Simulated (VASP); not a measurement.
Runs of VASP 6.6.1 on CsClO2. Symmetry: Cmcm, No. 63, orthorhombic system. The conventional cell has a = 6.768 Å, b = 6.844 Å, c = 8.574 Å, α = 90.00°, β = 90.00°, γ = 90.00°. Around Cs (site symmetry 2/m) lie 8 O at 3.18 to 3.43 Å. Cl (site symmetry m2m) is surrounded by 2 O at 1.58 Å. O (site symmetry m) is surrounded by 1 Cl at 1.58 Å. The cell comes from a database or a generator and needn't be the stable form of this composition.

| task | level | potentials or basis | cutoff (eV) | smearing | gap on the mesh (eV) | pressure (GPa) | largest force (eV/Å) |
| --- | --- | --- | --- | --- | --- | --- | --- |
| electrostatic potential | RPBE+D3 | VASP PAW PBE potentials, release 64 (Cs_sv, Cl, O) | 520 | gaussian 0.1 eV | 2.51 | 0.4 | 0.20 |
| single point | PBEsol | VASP PAW PBE potentials, release 54 (Cs_sv, Cl, O) | 520 | gaussian 0.1 eV | 2.29 | -1.6 | 0.28 |
| electric field gradients | revTPSS+D3 | VASP PAW PBE potentials, release 64 (Cs_sv, Cl, O) | 520 | gaussian 0.01 eV | 2.70 | (b) | (a) |
| density of states | revPBE | VASP PAW PBE potentials, release 64 (Cs_sv, Cl, O_s) | 400 | gaussian 0.05 eV | 2.46 | 2.2 | (c) |

Alike in all rows: no spin polarisation; cell as given; k mesh 6 × 6 × 3.

Problem. Estimate the missing entries.

Solution. (a) 0.23; (b) -1.2; (c) 0.52.

Caveats: the PAW data sets were made with another functional, which shifts forces and pressure a little; spin-orbit coupling is left out, which moves the levels of the heavy elements; an odd mesh through Γ misses points on the zone boundary, where band edges often lie.

A k mesh can miss the band edges, and the runs leave out spin-orbit coupling on Cs.

Time and hardware: 4 timed runs behind this (inputs of 8 atoms) took 72 s to 7.3 min of wall time each, on one MPI rank of Intel Xeon Platinum 8488C (Sapphire Rapids). Of these: PBEsol single point, 1.7 min. Launch command of the longest: `mpirun -np 1 vasp_std > vasp.out`. The hosts were shared, so the times are rough.
